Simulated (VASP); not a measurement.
# 1T-PdTe2 monolayer and its bilayer, part 4 of 6

What are the lattice, gap and band positions of 1T-PdTe2 monolayer, and what does a second sheet change?

VASP 6.6.1, plane waves and PAW; the level of theory is named at each step.

So far, gap on the k-mesh (eV): step 5 (the slab in a field, field -0.1) 0.134.

**8. A rigid stacking**

This step: optB86b-vdW; plane waves and PAW (Pd, Te) (VASP 6.6.1).

System of this step: bilayer of 1T-PdTe2 monolayer. The cell holds 6 atoms: 2 Pd and 4 Te. Cell: a = 3.969 Å, b = 3.969 Å, c = 25.726 Å, α = 90.0°, β = 90.0°, γ = 120.0°. upper sheet same orientation, shifted by (0.00, 0.00). Vacuum lies along c.

Two rigid sheets are set at a typed distance in several high-symmetry stackings, to find where to start. The upper sheet is shifted or turned in the plane and never flipped over.

INCAR

```
SYSTEM = Te2Pd
PREC = Normal
ENCUT = 350
EDIFF = 1E-05
NELM = 120
ISMEAR = 0
SIGMA = 0.03
LREAL = .FALSE.
ALGO = Fast
GGA = MK
AGGAC = 0
LUSE_VDW = .TRUE.
PARAM1 = 0.1234
PARAM2 = 1
LASPH = .TRUE.
NBANDS = 28
LORBIT = 11
LWAVE = .FALSE.
LCHARG = .FALSE.
KPAR = 4
IDIPOL = 3
LDIPOL = .TRUE.
DIPOL = 0.5 0.5 0.5
```

POSCAR

```
Te2Pd
1.0
    3.9694451875      0.0000000000      0.0000000000
   -1.9847225937      3.4376403713      0.0000000000
    0.0000000000      0.0000000000     25.7258179120
Pd Te
2 4
Direct
    0.0000000000      0.0000000000      0.3850783100
    0.0000000000      0.0000000000      0.6149216900
    0.3333333300      0.6666666700      0.3304073800
    0.6666666700      0.3333333300      0.4397492400
    0.3333333300      0.6666666700      0.5602507600
    0.6666666700      0.3333333300      0.6695926200
```

KPOINTS

```
Automatic mesh
0
Gamma
9 9 1
0 0 0
```

Potentials, in the order of the species: Pd and Te (PBE family, release 64).

On the command line:

```console
> mpirun -np 4 vasp_std
```

Log:

```text
[banner, memory and clock lines left out]
running    4 mpi-ranks, on    1 nodes
 distrk:  each k-point on    1 cores,    4 groups
 distr:  one band on    1 cores,    1 groups

 POSCAR found type information on POSCAR PdTe
 POSCAR found :  2 types and       6 ions
 [... a notice as in an earlier step ...]

 [... a notice as in an earlier step ...]

 LDA part: xc-table for (Slater+PW92), standard interpolation
 POSCAR, INCAR and KPOINTS ok, starting setup
 FFT: planning ... GRIDC
 FFT: planning ... GRID_SOFT
 FFT: planning ... GRID
 WAVECAR not read
 entering main loop
       N       E                     dE             d eps       ncg     rms          rms(c)
DAV:   1     0.263935176273E+03    0.26394E+03   -0.13154E+04   672   0.895E+02
DAV:   2     0.934889585463E+01   -0.25459E+03   -0.24673E+03   904   0.194E+02
DAV:   3    -0.112650835568E+02   -0.20614E+02   -0.20208E+02   784   0.602E+01
DAV:   4    -0.119331980124E+02   -0.66811E+00   -0.66246E+00   908   0.114E+01
DAV:   5    -0.119461880190E+02   -0.12990E-01   -0.12986E-01   864   0.176E+00    0.146E+01
RMM:   6    -0.116377669493E+02    0.30842E+00   -0.37886E+00   684   0.108E+01    0.933E+00
RMM:   7    -0.115131381003E+02    0.12463E+00   -0.20352E+00   690   0.742E+00    0.505E+00
RMM:   8    -0.112808834943E+02    0.23225E+00   -0.66562E-01   702   0.508E+00    0.441E-01
RMM:   9    -0.112838833155E+02   -0.29998E-02   -0.36088E-02   761   0.842E-01    0.325E-01
RMM:  10    -0.112834536216E+02    0.42969E-03   -0.45986E-03   800   0.334E-01    0.211E-01
RMM:  11    -0.112831209494E+02    0.33267E-03   -0.23730E-03   734   0.248E-01    0.869E-02
RMM:  12    -0.112829482913E+02    0.17266E-03   -0.49360E-04   790   0.961E-02    0.448E-02
RMM:  13    -0.112828531316E+02    0.95160E-04   -0.24995E-04   732   0.845E-02    0.206E-02
RMM:  14    -0.112827844273E+02    0.68704E-04   -0.72334E-05   648   0.355E-02    0.110E-02
RMM:  15    -0.112827782782E+02    0.61491E-05   -0.14433E-05   454   0.186E-02
   1 F= -.11282778E+02 E0= -.11280614E+02  d E =-.432827E-02
```

It took 35 s on 4 MPI ranks of Intel Xeon 6975P-C (Granite Rapids), shared host; peak memory 1.8 GiB; 2.1 min of CPU time.

OUTCAR, selected parts (step 8):

```text
   k-points           NKPTS =     12   k-points in BZ     NKDIM =     12   number of bands    NBANDS=     28

   ENCUT  =  350.0 eV  25.72 Ry    5.07 a.u.   6.06  6.06 39.24*2*pi/ulx,y,z

   NELECT =      44.0000    total number of electrons

 E-fermi :   0.6576

 k-point     1 :       0.0000    0.0000    0.0000
  band No.  band energies     occupation
    ...
     17      -0.6861      2.00000
     18       0.5070      2.00000
     19       0.5070      2.00000
     20       0.6655      0.70903
     21       0.6655      0.70901
     22       0.7694      0.00000
     23       2.1757      0.00000
     24       2.1757      0.00000
     25       2.3918      0.00000
     26       2.3918      0.00000
    ...

Total vdW correction in eV:      9.2818045

  Total        0.7249211      0.7249211     -1.0259814      0.0000000      0.0000000     -0.0000000
  in kB        3.3085817      3.3085817     -4.6826384      0.0000000      0.0000000     -0.0000000
  external PRESSURE =       0.6448417 kB  Pullay stress =       0.0000000 kB

 POSITION                                       TOTAL-FORCE (eV/Angst)
 -----------------------------------------------------------------------------------
      0.00000      0.00000      9.90645         0.000000      0.000000      0.269393
      0.00000      0.00000     15.81936         0.000000      0.000000     -0.269393
     -0.00000      2.29176      8.50000         0.000000     -0.000000     -0.152007
      1.98472      1.14588     11.31291        -0.000000      0.000000      0.180959
     -0.00000      2.29176     14.41291         0.000000      0.000000     -0.180959
      1.98472      1.14588     17.22582        -0.000000      0.000000      0.152007
 -----------------------------------------------------------------------------------
    total drift:                                0.000000     -0.000000     -0.000000

  FREE ENERGIE OF THE ION-ELECTRON SYSTEM (eV)
  ---------------------------------------------------
  free  energy   TOTEN  =       -11.2827782782 eV

  energy  without entropy=      -11.2784500032  energy(sigma->0) =      -11.28061414

Total vdW correction in eV:      9.2818558

 vacuum level on the upper side and lower side of the slab         5.311         5.311

[... 3 parts as in an earlier step ...]

[... 13 further parts left out ...]
```

This step gave:

```yaml
electronic_cycles: 15
electrons: 44
free_energy_toten: -11.28 eV
energy_at_zero_smearing: -11.28 eV
fermi_energy: 0.6576 eV
```

Force by atom:

| atom | x (eV/Å) | y (eV/Å) | z (eV/Å) | size |
| --- | --- | --- | --- | --- |
| Pd1 | 0.000 | 0.000 | 0.269 | 0.269 |
| Pd2 | 0.000 | 0.000 | -0.269 | 0.269 |
| Te3 | 0.000 | 0.000 | -0.152 | 0.152 |
| Te4 | 0.000 | 0.000 | 0.181 | 0.181 |
| Te5 | 0.000 | 0.000 | -0.181 | 0.181 |
| Te6 | 0.000 | 0.000 | 0.152 | 0.152 |

Energy at zero smearing: -11.28061 eV.

**9. A rigid stacking**

INCAR is that of step 8.

POSCAR

```
Te2Pd
1.0
    3.9694451875      0.0000000000      0.0000000000
   -1.9847225937      3.4376403713      0.0000000000
    0.0000000000      0.0000000000     25.7258179120
Pd Te
2 4
Direct
    0.0000000000      0.0000000000      0.3850783100
    0.3333333300      0.6666666700      0.6149216900
    0.3333333300      0.6666666700      0.3304073800
    0.6666666700      0.3333333300      0.4397492400
    0.6666666700      0.3333333300      0.5602507600
    0.0000000000      1.0000000000      0.6695926200
```

KPOINTS is that of step 8.

On the command line:

```console
> mpirun -np 4 vasp_std
```

Log:

```text
[... set-up lines as in an earlier step ...]
 entering main loop
       N       E                     dE             d eps       ncg     rms          rms(c)
DAV:   1     0.264252184713E+03    0.26425E+03   -0.13137E+04   672   0.895E+02
DAV:   2     0.988283303649E+01   -0.25437E+03   -0.24706E+03   908   0.195E+02
DAV:   3    -0.111804001677E+02   -0.21063E+02   -0.20613E+02   820   0.603E+01
DAV:   4    -0.117949494058E+02   -0.61455E+00   -0.61098E+00   856   0.110E+01
[...]
RMM:  13    -0.112278712863E+02    0.76897E-04   -0.12266E-04   738   0.470E-02    0.148E-02
RMM:  14    -0.112278094642E+02    0.61822E-04   -0.37797E-05   531   0.310E-02    0.123E-02
RMM:  15    -0.112278082953E+02    0.11689E-05   -0.89462E-06   425   0.171E-02
   1 F= -.11227808E+02 E0= -.11226415E+02  d E =-.278723E-02
```

Wall time 35 s (4 MPI ranks); peak memory 1.8 GiB.

Parts of OUTCAR (step 9):

```text
  Total        1.4618678      1.4618678      0.3779122      0.0000000      0.0000000      0.0000000
  in kB        6.6720491      6.6720491      1.7248132      0.0000000      0.0000000      0.0000000
  external PRESSURE =       5.0229705 kB  Pullay stress =       0.0000000 kB

 POSITION                                       TOTAL-FORCE (eV/Angst)
 -----------------------------------------------------------------------------------
      0.00000      0.00000      9.90645        -0.000000     -0.000000      0.094331
     -0.00000      2.29176     15.81936         0.000000     -0.000000     -0.094331
     -0.00000      2.29176      8.50000        -0.000000      0.000000     -0.113516
      1.98472      1.14588     11.31291         0.000000      0.000000     -0.047519
      1.98472      1.14588     14.41291         0.000000     -0.000000      0.047519
      0.00000      0.00000     17.22582         0.000000     -0.000000      0.113516
 -----------------------------------------------------------------------------------
    total drift:                                0.000001     -0.000000     -0.000007

  FREE ENERGIE OF THE ION-ELECTRON SYSTEM (eV)
  ---------------------------------------------------
  free  energy   TOTEN  =       -11.2278082953 eV

  energy  without entropy=      -11.2250210691  energy(sigma->0) =      -11.22641468

[... 2 parts as in an earlier step ...]

[... 1 further part left out ...]
[key lines of the parts left out:]
E-fermi :   0.6849
```

Energy at zero smearing: -11.22641 eV.

**10. A rigid stacking**

INCAR is that of step 9.

POSCAR

```
Te2Pd
1.0
    3.9694451875      0.0000000000      0.0000000000
   -1.9847225937      3.4376403713      0.0000000000
    0.0000000000      0.0000000000     25.7258179120
Pd Te
2 4
Direct
    0.0000000000      0.0000000000      0.3850783100
    0.6666666700      0.3333333300      0.6149216900
    0.3333333300      0.6666666700      0.3304073800
    0.6666666700      0.3333333300      0.4397492400
    1.0000000000      0.0000000000      0.5602507600
    0.3333333300      0.6666666700      0.6695926200
```

KPOINTS is that of step 9.

On the command line:

```console
> mpirun -np 4 vasp_std
```

Log:

```text
[... set-up lines as in an earlier step ...]
 entering main loop
       N       E                     dE             d eps       ncg     rms          rms(c)
DAV:   1     0.264250440131E+03    0.26425E+03   -0.13141E+04   672   0.895E+02
DAV:   2     0.917667325715E+01   -0.25507E+03   -0.24750E+03   912   0.194E+02
DAV:   3    -0.112881481612E+02   -0.20465E+02   -0.20065E+02   804   0.604E+01
DAV:   4    -0.119148444230E+02   -0.62670E+00   -0.62435E+00   880   0.112E+01
[...]
RMM:  17    -0.112602904186E+02   -0.21969E-04   -0.35197E-06   413   0.103E-02    0.183E-03
RMM:  18    -0.112603272617E+02   -0.36843E-04   -0.18848E-05   489   0.121E-02    0.779E-04
RMM:  19    -0.112603282960E+02   -0.10343E-05   -0.11358E-06   228   0.470E-03
   1 F= -.11260328E+02 E0= -.11259114E+02  d E =-.242850E-02
```

Run time: 45 s. Hardware: 4 MPI ranks; peak memory 1.8 GiB; 2.7 min of CPU time.

OUTCAR, selected parts (step 10):

```text
  Total       -0.0460315     -0.0460315     -0.2630483     -0.0000000      0.0000000      0.0000000
  in kB       -0.2100904     -0.2100904     -1.2005675     -0.0000000      0.0000000      0.0000000
  external PRESSURE =      -0.5402495 kB  Pullay stress =       0.0000000 kB

 POSITION                                       TOTAL-FORCE (eV/Angst)
 -----------------------------------------------------------------------------------
      0.00000      0.00000      9.90645        -0.000000      0.000000      0.096838
      1.98472      1.14588     15.81936         0.000000     -0.000000     -0.096838
     -0.00000      2.29176      8.50000        -0.000000     -0.000000     -0.137713
      1.98472      1.14588     11.31291        -0.000000      0.000000      0.219793
      0.00000      0.00000     14.41291         0.000000     -0.000000     -0.219793
     -0.00000      2.29176     17.22582        -0.000000      0.000000      0.137713
 -----------------------------------------------------------------------------------
    total drift:                               -0.000001      0.000000      0.000007

  FREE ENERGIE OF THE ION-ELECTRON SYSTEM (eV)
  ---------------------------------------------------
  free  energy   TOTEN  =       -11.2603282960 eV

  energy  without entropy=      -11.2578997962  energy(sigma->0) =      -11.25911405

[... 2 parts as in an earlier step ...]

[... 1 further part left out ...]
[key lines of the parts left out:]
E-fermi :   0.6031
```

Energy at zero smearing: -11.25911 eV.

**11. A rigid stacking**

INCAR is that of step 10.

POSCAR

```
Te2Pd
1.0
    3.9694451875      0.0000000000      0.0000000000
   -1.9847225937      3.4376403713      0.0000000000
    0.0000000000      0.0000000000     25.7258179120
Pd Te
2 4
Direct
    0.0000000000      0.0000000000      0.3850783100
    0.0000000000      0.0000000000      0.6149216900
    0.3333333300      0.6666666700      0.3304073800
    0.6666666700      0.3333333300      0.4397492400
    0.6666666700      0.3333333300      0.5602507600
    0.3333333300      0.6666666700      0.6695926200
```

KPOINTS is that of step 10.

On the command line:

```console
> mpirun -np 4 vasp_std
```

Log:

```text
[... set-up lines as in an earlier step ...]
 entering main loop
       N       E                     dE             d eps       ncg     rms          rms(c)
DAV:   1     0.265117134826E+03    0.26512E+03   -0.13161E+04   672   0.895E+02
DAV:   2     0.991876424242E+01   -0.25520E+03   -0.24776E+03   920   0.195E+02
DAV:   3    -0.110355417748E+02   -0.20954E+02   -0.20485E+02   812   0.601E+01
DAV:   4    -0.116937426690E+02   -0.65820E+00   -0.65591E+00   852   0.114E+01
[...]
RMM:  17    -0.111158803956E+02   -0.62743E-04   -0.17727E-05   480   0.115E-02    0.117E-03
RMM:  18    -0.111158951994E+02   -0.14804E-04   -0.99644E-06   433   0.854E-03    0.850E-04
RMM:  19    -0.111158976339E+02   -0.24345E-05   -0.21821E-06   249   0.527E-03
   1 F= -.11115898E+02 E0= -.11114697E+02  d E =-.240092E-02
```

Elapsed: 45 s, on 4 MPI ranks; peak memory 1.8 GiB; 2.7 min of CPU time.

From OUTCAR (step 11):

```text
  Total        1.2375924      1.2375924      1.2547892      0.0000000      0.0000000      0.0000000
  in kB        5.6484432      5.6484432      5.7269306      0.0000000      0.0000000      0.0000000
  external PRESSURE =       5.6746057 kB  Pullay stress =       0.0000000 kB

 POSITION                                       TOTAL-FORCE (eV/Angst)
 -----------------------------------------------------------------------------------
      0.00000      0.00000      9.90645        -0.000000     -0.000000      0.134680
      0.00000      0.00000     15.81936        -0.000000     -0.000000     -0.134680
     -0.00000      2.29176      8.50000         0.000000      0.000000     -0.190487
      1.98472      1.14588     11.31291        -0.000000     -0.000000     -0.194862
      1.98472      1.14588     14.41291         0.000000     -0.000000      0.194862
     -0.00000      2.29176     17.22582         0.000000     -0.000000      0.190487
 -----------------------------------------------------------------------------------
    total drift:                                0.000008     -0.000005      0.000000

  FREE ENERGIE OF THE ION-ELECTRON SYSTEM (eV)
  ---------------------------------------------------
  free  energy   TOTEN  =       -11.1158976339 eV

  energy  without entropy=      -11.1134967130  energy(sigma->0) =      -11.11469717

[... 2 parts as in an earlier step ...]

[... 1 further part left out ...]
[key lines of the parts left out:]
E-fermi :   0.5598
```

Energy at zero smearing: -11.11470 eV.

**12. A rigid stacking**

INCAR is that of step 11.

POSCAR

```
Te2Pd
1.0
    3.9694451875      0.0000000000      0.0000000000
   -1.9847225937      3.4376403713      0.0000000000
    0.0000000000      0.0000000000     25.7258179120
Pd Te
2 4
Direct
    0.0000000000      0.0000000000      0.3850783100
    0.3333333300      0.6666666700      0.6149216900
    0.3333333300      0.6666666700      0.3304073800
    0.6666666700      0.3333333300      0.4397492400
    0.0000000000      1.0000000000      0.5602507600
    0.6666666700      0.3333333300      0.6695926200
```

KPOINTS is that of step 11.

On the command line:

```console
> mpirun -np 4 vasp_std
```

Log:

```text
[... set-up lines as in an earlier step ...]
 entering main loop
       N       E                     dE             d eps       ncg     rms          rms(c)
DAV:   1     0.262969381459E+03    0.26297E+03   -0.13148E+04   672   0.895E+02
DAV:   2     0.887407056260E+01   -0.25410E+03   -0.24653E+03   932   0.194E+02
DAV:   3    -0.113095197386E+02   -0.20184E+02   -0.19792E+02   776   0.596E+01
DAV:   4    -0.119598095169E+02   -0.65029E+00   -0.64616E+00   868   0.114E+01
[...]
RMM:  14    -0.113083587952E+02    0.10080E-03   -0.10146E-04   711   0.443E-02    0.165E-02
RMM:  15    -0.113083244907E+02    0.34304E-04   -0.25187E-05   505   0.228E-02    0.590E-03
RMM:  16    -0.113083213338E+02    0.31569E-05   -0.82481E-06   444   0.144E-02
   1 F= -.11308321E+02 E0= -.11305824E+02  d E =-.499518E-02
```

It took 37 s on 4 MPI ranks; peak memory 1.8 GiB; 2.3 min of CPU time.

OUTCAR, selected parts (step 12):

```text
  Total        0.5417451      0.5417451     -0.9384319      0.0000000     -0.0000000     -0.0000000
  in kB        2.4725558      2.4725558     -4.2830575      0.0000000     -0.0000000     -0.0000000
  external PRESSURE =       0.2206847 kB  Pullay stress =       0.0000000 kB

 POSITION                                       TOTAL-FORCE (eV/Angst)
 -----------------------------------------------------------------------------------
      0.00000      0.00000      9.90645        -0.000000      0.000000      0.136244
     -0.00000      2.29176     15.81936        -0.000000      0.000000     -0.162511
     -0.00000      2.29176      8.50000         0.000000     -0.000000     -0.101539
      1.98472      1.14588     11.31291         0.000000      0.000000      0.243942
      0.00000      0.00000     14.41291        -0.000000      0.000000     -0.206493
      1.98472      1.14588     17.22582        -0.000000      0.000000      0.090358
 -----------------------------------------------------------------------------------
    total drift:                                0.000004     -0.000000     -0.000947

  FREE ENERGIE OF THE ION-ELECTRON SYSTEM (eV)
  ---------------------------------------------------
  free  energy   TOTEN  =       -11.3083213338 eV

  energy  without entropy=      -11.3033261559  energy(sigma->0) =      -11.30582374

[... 2 parts as in an earlier step ...]

[... 1 further part left out ...]
[key lines of the parts left out:]
E-fermi :   0.6787
```

Energy at zero smearing: -11.30582 eV.

[end of part 4 of 6]

[Lines on the potential files, build, host, timing and source positions are cut from VASP's logs without a mark.]

[Logs are printed without paths, hosts, clocks, repeated set-up lines and the standing remarks that a program may print on its own settings, such as how far it seeks lower states.]

[Hosts, paths, dates, database ids (printed as entryN), source tags and the programs' standing remarks are cut or masked in the printed files.]

[Runs that stopped without an error message from VASP are left out.]

[In band tables of VASP the shares of atoms and orbitals are scaled to a sum of 1 inside the atoms' spheres.]
